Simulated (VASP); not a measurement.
These are PBE GGA + U (Dudarev), VASP's PBE PAW potentials (set 64) (plane waves; VASP 6.6.1) values and carry that method's errors.

Input for VASP

INCAR:
```
SYSTEM = CrO2
PREC = Accurate
ENCUT = 520
EDIFF = 1E-6
NELM = 100
ALGO = Normal
LREAL = .FALSE.
LASPH = .TRUE.
ISMEAR = 0
SIGMA = 0.05
GGA = PE
LDAU = .TRUE.
LDAUTYPE = 2
LDAUL = 2 -1
LDAUU = 3.7 0
LDAUJ = 0 0
LDAUPRINT = 1
LMAXMIX = 4
ISPIN = 2
MAGMOM = 2.5 -2.5 0.0 0.0 0.0 0.0
LORBIT = 11
LWAVE = .FALSE.
LCHARG = .FALSE.
ISIF = 2
```

POSCAR:
```
CrO2
1
    4.4835824076     0.0000000000     0.0000000000
    0.0000000000     4.4835824076     0.0000000000
    0.0000000000     0.0000000000     2.9807974242
Cr O
2 4
Direct
  0.0000000000   0.0000000000   0.0000000000
  0.5000000000   0.5000000000   0.5000000000
  0.3017493167   0.3017493167   0.0000000000
  0.8017493167   0.1982506833   0.5000000000
  0.1982506833   0.8017493167   0.5000000000
  0.6982506833   0.6982506833   0.0000000000
```

### KPOINTS
```
Automatic mesh
0
Gamma
 8 8 10
```

POTCAR, in this order: Cr_pv O (PBE.64 set). Program: vasp_std.

What VASP printed:

File OUTCAR:
```
 ion  position               nearest neighbor table
   1  0.000  0.000  0.000-   3 1.91   6 1.91   5 1.95   4 1.95   4 1.95   5 1.95
   2  0.500  0.500  0.500-   4 1.91   5 1.91   3 1.95   6 1.95   3 1.95   6 1.95
   3  0.302  0.302  0.000-   1 1.91   2 1.95   2 1.95
   4  0.802  0.198  0.500-   2 1.91   1 1.95   1 1.95
   5  0.198  0.802  0.500-   2 1.91   1 1.95   1 1.95
   6  0.698  0.698  0.000-   1 1.91   2 1.95   2 1.95
  LATTYP: Found a simple tetragonal cell.
 ALAT       =     4.4835824076
 C/A-ratio  =     0.6648249443
 Subroutine PRICEL returns:
 Original cell was already a primitive cell.
 Subroutine GETGRP returns: Found 16 space group operations
The static configuration has the point symmetry D_2h.
 The point group associated with its full space group is D_4h.
The dynamic configuration has the point symmetry D_2h.
The overall configuration has the point symmetry D_2h.
 Subroutine INISYM returns: Found 16 space group operations
 Subroutine IBZKPT returns following result:
 Found     90 irreducible k-points:

 Following reciprocal coordinates:
            Coordinates               Weight
  0.000000  0.000000  0.000000      1.000000
  0.125000  0.000000  0.000000      4.000000
  0.250000  0.000000  0.000000      4.000000
  0.375000  0.000000  0.000000      4.000000
  0.500000  0.000000  0.000000      2.000000
  0.125000  0.125000  0.000000      4.000000
  0.250000  0.125000  0.000000      8.000000
  0.375000  0.125000  0.000000      8.000000
  0.500000  0.125000  0.000000      4.000000
  0.250000  0.250000  0.000000      4.000000
  0.375000  0.250000  0.000000      8.000000
  0.500000  0.250000  0.000000      4.000000
  0.375000  0.375000  0.000000      4.000000
  0.500000  0.375000  0.000000      4.000000
  0.500000  0.500000  0.000000      1.000000
  0.000000  0.000000  0.100000      2.000000
  0.125000  0.000000  0.100000      8.000000
...
```

File OSZICAR:
```
       N       E                     dE             d eps       ncg     rms          rms(c)
DAV:   1     0.634364177922E+03    0.63436E+03   -0.27036E+04 10080   0.191E+03
DAV:   2     0.386563753484E+02   -0.59571E+03   -0.57314E+03 10444   0.549E+02
DAV:   3    -0.557405461514E+02   -0.94397E+02   -0.92329E+02 13576   0.189E+02
DAV:   4    -0.587859908011E+02   -0.30454E+01   -0.29870E+01 11436   0.370E+01
DAV:   5    -0.588627181890E+02   -0.76727E-01   -0.72708E-01 13064   0.586E+00    0.389E+01
DAV:   6    -0.510192109207E+02    0.78435E+01   -0.18959E+02 12968   0.110E+02    0.368E+01
DAV:   7    -0.449075417659E+02    0.61117E+01   -0.89230E+01 13256   0.928E+01    0.168E+01
DAV:   8    -0.441515214340E+02    0.75602E+00   -0.52238E+00 12484   0.212E+01    0.817E+00
DAV:   9    -0.439425552977E+02    0.20897E+00   -0.28136E+00 13736   0.173E+01    0.395E+00
DAV:  10    -0.439770844129E+02   -0.34529E-01   -0.42155E-01 13736   0.808E+00    0.198E+00
DAV:  11    -0.439937992739E+02   -0.16715E-01   -0.41273E-02 12624   0.216E+00    0.125E+00
DAV:  12    -0.439982300930E+02   -0.44308E-02   -0.11122E-02 13620   0.871E-01    0.702E-01
DAV:  13    -0.439994090965E+02   -0.11790E-02   -0.25418E-03 11524   0.416E-01    0.259E-01
DAV:  14    -0.439995887532E+02   -0.17966E-03   -0.45646E-04 12736   0.228E-01    0.935E-02
DAV:  15    -0.439996239256E+02   -0.35172E-04   -0.92001E-05 12028   0.832E-02    0.588E-02
DAV:  16    -0.439996533503E+02   -0.29425E-04   -0.93811E-05 14100   0.111E-01    0.227E-02
DAV:  17    -0.439996674975E+02   -0.14147E-04   -0.40266E-05 13068   0.585E-02    0.940E-03
DAV:  18    -0.439996682633E+02   -0.76579E-06   -0.47989E-06  9840   0.190E-02
   1 F= -.43999668E+02 E0= -.43999665E+02  d E =-.656037E-05  mag=    -0.0000
```

File OUTCAR:
```
------------------------ aborting loop because EDIFF is reached ----------------------------------------
  FORCE on cell =-STRESS in cart. coord.  units (eV):
  Direction    XX          YY          ZZ          XY          YZ          ZX
  --------------------------------------------------------------------------------------
  Total       -0.9500875     -0.9500875     -0.0098336      0.0000000      0.0000000      0.0000000
  in kB      -25.4033754    -25.4033754     -0.2629290      0.0000000      0.0000000      0.0000000
  external PRESSURE =     -17.0232266 kB  Pullay stress =       0.0000000 kB
  volume of cell :       59.92
      direct lattice vectors                 reciprocal lattice vectors
     4.483582408  0.000000000  0.000000000     0.223035936  0.000000000  0.000000000
     0.000000000  4.483582408  0.000000000     0.000000000  0.223035936  0.000000000
     0.000000000  0.000000000  2.980797424     0.000000000  0.000000000  0.335480698
 POSITION                                       TOTAL-FORCE (eV/Angst)
 -----------------------------------------------------------------------------------
      0.00000      0.00000      0.00000         0.000000     -0.000000      0.000000
      2.24179      2.24179      1.49040         0.000000     -0.000000      0.000000
      1.35292      1.35292      0.00000        -0.198183     -0.198183      0.000000
      3.59471      0.88887      1.49040        -0.198183      0.198183      0.000000
      0.88887      3.59471      1.49040         0.198183     -0.198183      0.000000
      3.13066      3.13066      0.00000         0.198183      0.198183      0.000000
 -----------------------------------------------------------------------------------
    total drift:                                0.000000      0.000000      0.000000
  FREE ENERGIE OF THE ION-ELECTRON SYSTEM (eV)
  ---------------------------------------------------
  free  energy   TOTEN  =       -43.9996682633 eV

  energy  without entropy=      -43.9996617029  energy(sigma->0) =      -43.99966498

 total charge

# of ion       s       p       d       tot
------------------------------------------
    1        0.361   6.431   3.872  10.664
    2        0.361   6.431   3.872  10.664
    3        1.568   3.460   0.000   5.028
    4        1.568   3.460   0.000   5.028
    5        1.568   3.460   0.000   5.028
    6        1.568   3.460   0.000   5.028
--------------------------------------------------
tot          6.994  26.704   7.744  41.442

 magnetization (x)

# of ion       s       p       d       tot
------------------------------------------
    1        0.018   0.020   2.050   2.088
    2       -0.018  -0.020  -2.050  -2.088
    3        0.000  -0.019   0.000  -0.019
    4       -0.000   0.019   0.000   0.019
    5       -0.000   0.019   0.000   0.019
    6        0.000  -0.019   0.000  -0.019
--------------------------------------------------
tot          0.000   0.000  -0.000  -0.000
```
(Selected blocks of OUTCAR.)

The compound is CrO2 in the rutile structure. This run sets the two Cr moments antiparallel, whereas real CrO2 is a ferromagnet, so it shows a trial magnetic order and not the ground state. The cell comes from an earlier relaxation, which changed the volume by +5 %, but the forces and stress above show that it is not relaxed for this antiferromagnetic order.
